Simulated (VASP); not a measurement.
All values below come from LDA (Ceperley-Alder, Perdew-Zunger), VASP's LDA PAW potentials (set 64) (plane waves; VASP 6.6.1).

Input for VASP

POSCAR:
```
SrTe
1.0
  0.0000000000   2.9752957197   2.9752957197
  2.9752957197   0.0000000000   2.9752957197
  2.9752957197   2.9752957197   0.0000000000
Sr Te
1 1
Cart
  0.0000000000   2.9752957197   2.9752957197
  2.9752957197   2.9752957197   2.9752957197
```

**KPOINTS**
```
Automatic mesh
0
Gamma
8 8 8
0 0 0
```

### INCAR
```
ALGO = Normal
EDIFF = 1E-6
EDIFFG = -0.02
ENCUT = 500
IBRION = 2
ISIF = 3
ISMEAR = 0
LASPH = .TRUE.
LCHARG = .FALSE.
LMAXMIX = 4
LREAL = .FALSE.
LWAVE = .FALSE.
NELM = 100
NSW = 40
PREC = Accurate
PSTRESS = 200
SIGMA = 0.05
SYSTEM = SrTe
```

POTCAR, in this order: Sr_sv Te (LDA.64 set). Program: vasp_std.

The resulting files:

OSZICAR:
```
       N       E                     dE             d eps       ncg     rms          rms(c)
DAV:   1     0.735774805254E+02    0.73577E+02   -0.72734E+03   696   0.117E+03
DAV:   2    -0.475000625222E+01   -0.78327E+02   -0.73496E+02   868   0.223E+02
DAV:   3    -0.837602623659E+01   -0.36260E+01   -0.35916E+01   916   0.441E+01
DAV:   4    -0.855939401811E+01   -0.18337E+00   -0.18323E+00  1036   0.887E+00
DAV:   5    -0.856240550299E+01   -0.30115E-02   -0.30113E-02   936   0.115E+00    0.310E+01
DAV:   6    -0.845689510900E+01    0.10551E+00   -0.97630E-02   792   0.226E+00    0.184E+01
DAV:   7    -0.842580983260E+01    0.31085E-01   -0.11275E-01   920   0.271E+00    0.627E-01
DAV:   8    -0.842377015464E+01    0.20397E-02   -0.12042E-02   808   0.686E-01    0.200E-01
DAV:   9    -0.842383602509E+01   -0.65870E-04   -0.57092E-04  1020   0.183E-01    0.613E-02
DAV:  10    -0.842383789182E+01   -0.18667E-05   -0.28445E-05   912   0.378E-02    0.273E-02
DAV:  11    -0.842383936326E+01   -0.14714E-05   -0.28780E-06   844   0.159E-02    0.565E-03
DAV:  12    -0.842383927871E+01    0.84553E-07   -0.53013E-07   512   0.634E-03
   1 F= -.18481721E+01 E0= -.18481721E+01  d E =-.184817E+01
```

OUTCAR:
```
------------------------ aborting loop because EDIFF is reached ----------------------------------------
  FORCE on cell =-STRESS in cart. coord.  units (eV):
  Direction    XX          YY          ZZ          XY          YZ          ZX
  --------------------------------------------------------------------------------------
  Total        6.5503181      6.5503181      6.5503181      0.0000000     -0.0000000     -0.0000000
  in kB      199.2290050    199.2290050    199.2290050      0.0000000     -0.0000000     -0.0000000
  external PRESSURE =      -0.7709950 kB  Pullay stress =     200.0000000 kB
  volume of cell :       52.68
      direct lattice vectors                 reciprocal lattice vectors
     0.000000000  2.975295720  2.975295720    -0.168050522  0.168050522  0.168050522
     2.975295720  0.000000000  2.975295720     0.168050522 -0.168050522  0.168050522
     2.975295720  2.975295720  0.000000000     0.168050522  0.168050522 -0.168050522
 POSITION                                       TOTAL-FORCE (eV/Angst)
 -----------------------------------------------------------------------------------
      0.00000      0.00000      0.00000        -0.000000     -0.000000     -0.000000
      2.97530      2.97530      2.97530         0.000000      0.000000      0.000000
 -----------------------------------------------------------------------------------
    total drift:                                0.000000     -0.000000     -0.000000
  FREE ENERGIE OF THE ION-ELECTRON SYSTEM (eV)
  ---------------------------------------------------
  free  energy   TOTEN  =        -8.4238392787 eV

  energy  without entropy=       -8.4238392707  energy(sigma->0) =       -8.42383927
  enthalpy is  TOTEN    =        -1.8481721350 eV   P V=        6.5756671437

 reached required accuracy - stopping structural energy minimisation
```
(Selected blocks of OUTCAR.)

### OUTCAR
```
 val. band max:        5.7278839539   @ k =   0.0000   0.0000   0.0000

 cond. band min:       6.0539104247   @ k =   0.5000   0.5000   0.0000


 Fermi energy:         5.8908875917

 k-point     1 :       0.0000    0.0000    0.0000
  band No.  band energies     occupation
      1     -28.2339      2.00000
      2     -10.4470      2.00000
      3     -10.4470      2.00000
      4     -10.4470      2.00000
      5      -5.6673      2.00000
      6       5.7279      2.00000
      7       5.7279      2.00000
      8       5.7279      2.00000
      9       8.2406      0.00000
     10       8.2406      0.00000
     11       8.2406      0.00000
     12       9.3721      0.00000

 k-point     2 :       0.1250    0.0000    0.0000
  band No.  band energies     occupation
      1     -28.2295      2.00000
      2     -10.5540      2.00000
      3     -10.4484      2.00000
      4     -10.4484      2.00000
      5      -5.4353      2.00000
      6       4.7245      2.00000
      7       5.2203      2.00000
      8       5.2203      2.00000
      9       8.4047      0.00000
     10       8.5510      0.00000
     11       8.5510      0.00000
     12      10.1356      0.00000

 k-point     3 :       0.2500    0.0000    0.0000
  band No.  band energies     occupation
      1     -28.2188      2.00000
      2     -10.7868      2.00000
      3     -10.4517      2.00000
      4     -10.4517      2.00000
      5      -4.8626      2.00000
      6       3.1425      2.00000
      7       4.4103      2.00000
      8       4.4103      2.00000
      9       8.6075      0.00000
     10       9.2972      0.00000
     11       9.2972      0.00000
     12      11.8319      0.00000

 k-point     4 :       0.3750    0.0000    0.0000
  band No.  band energies     occupation
      1     -28.2081      2.00000
      2     -10.9921      2.00000
      3     -10.4549      2.00000
      4     -10.4549      2.00000
      5      -4.2355      2.00000
      6       1.8960      2.00000
...
```

Unless said otherwise, spin-orbit coupling is left out, though it shifts the bands of the heavy elements here.

The compound is SrTe in the rock salt structure. It was relaxed first under an external pressure of 20 GPa.
